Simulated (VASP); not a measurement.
Computed with rev-vdW-DF2, VASP's PBE PAW potentials (set 64) (plane waves; VASP).

VASP ran on this input.

### KPOINTS
```
Automatic mesh
0
Gamma
8 8 8
0 0 0
```

**INCAR**
```
LREAL = .FALSE.   ! projection in real space or not
LCHARG = .FALSE.
SYSTEM = Mg2Sn
ISIF = 2   ! forces and stress, cell fixed
GGA = MK
LUSE_VDW = .TRUE.
ZAB_VDW = -1.8867
PREC = Accurate
EDIFF = 1E-7   ! SCF stop (eV)
ISMEAR = 1   ! Methfessel-Paxton
AGGAC = 0.0
LMAXMIX = 4   ! l cut-off of mixed one-centre charges
PARAM2 = 0.7114
PARAM1 = 0.1234568
NELM = 100
LASPH = .TRUE.   ! aspherical one-centre terms
ALGO = Normal   ! blocked Davidson
LWAVE = .FALSE.
SIGMA = 0.1   ! width (eV)
ENCUT = 520
```

POSCAR:
```
Mg2Sn
1
    0.0000000000     3.4177990937     3.4177990937
    3.4177990937     0.0000000000     3.4177990937
    3.4177990937     3.4177990937     0.0000000000
Mg Sn
2 1
Direct
  0.2500000000   0.2500000000   0.2500000000
  0.7500000000   0.7500000000   0.7500000000
  1.0000000000   0.0000000000   1.0000000000
```

POTCAR, in this order: Mg Sn_d (PBE.64 set). Program: vasp_std.

Output

**OSZICAR**
```
       N       E                     dE             d eps       ncg     rms          rms(c)
DAV:   1     0.957439057238E+02    0.95744E+02   -0.84026E+03   759   0.144E+03
DAV:   2     0.476199376671E+01   -0.90982E+02   -0.89253E+02   784   0.314E+02
DAV:   3    -0.230527206624E+01   -0.70673E+01   -0.70219E+01   964   0.851E+01
DAV:   4    -0.248367956927E+01   -0.17841E+00   -0.17837E+00   910   0.152E+01
DAV:   5    -0.249000593434E+01   -0.63264E-02   -0.63263E-02  1090   0.254E+00    0.317E+00
DAV:   6    -0.222127676670E+01    0.26873E+00   -0.33657E-01   909   0.257E+00    0.174E+00
DAV:   7    -0.216002272885E+01    0.61254E-01   -0.24854E-01   899   0.325E+00    0.477E-01
DAV:   8    -0.216225483959E+01   -0.22321E-02   -0.16348E-02   899   0.179E+00    0.173E-01
DAV:   9    -0.216246561676E+01   -0.21078E-03   -0.14980E-03   929   0.547E-01    0.342E-02
DAV:  10    -0.216245291845E+01    0.12698E-04   -0.12362E-04   883   0.794E-02    0.133E-02
DAV:  11    -0.216245913081E+01   -0.62124E-05   -0.28100E-05   814   0.530E-02    0.847E-03
DAV:  12    -0.216245909971E+01    0.31103E-07   -0.78493E-07   954   0.120E-02
   1 F= -.21624591E+01 E0= -.21626433E+01  d E =0.552656E-03
```

### OUTCAR
```
------------------------ aborting loop because EDIFF is reached ----------------------------------------
  FORCE on cell =-STRESS in cart. coord.  units (eV):
  Direction    XX          YY          ZZ          XY          YZ          ZX
  --------------------------------------------------------------------------------------
  Total       -0.5814523     -0.5814523     -0.5814523     -0.0000000      0.0000000     -0.0000000
  in kB      -11.6668893    -11.6668893    -11.6668893     -0.0000000      0.0000000     -0.0000000
  external PRESSURE =     -11.6668893 kB  Pullay stress =       0.0000000 kB
  volume of cell :       79.85
      direct lattice vectors                 reciprocal lattice vectors
     0.000000000  3.417799094  3.417799094    -0.146292976  0.146292976  0.146292976
     3.417799094  0.000000000  3.417799094     0.146292976 -0.146292976  0.146292976
     3.417799094  3.417799094  0.000000000     0.146292976  0.146292976 -0.146292976
  FREE ENERGIE OF THE ION-ELECTRON SYSTEM (eV)
  ---------------------------------------------------
  free  energy   TOTEN  =        -2.1624590997 eV

  energy  without entropy=       -2.1630117555  energy(sigma->0) =       -2.16264332
```
(Selected blocks of OUTCAR.)

The compound is Mg2Sn in the antifluorite structure. This cell is one point of a volume scan, at 1.03 of the reference volume.
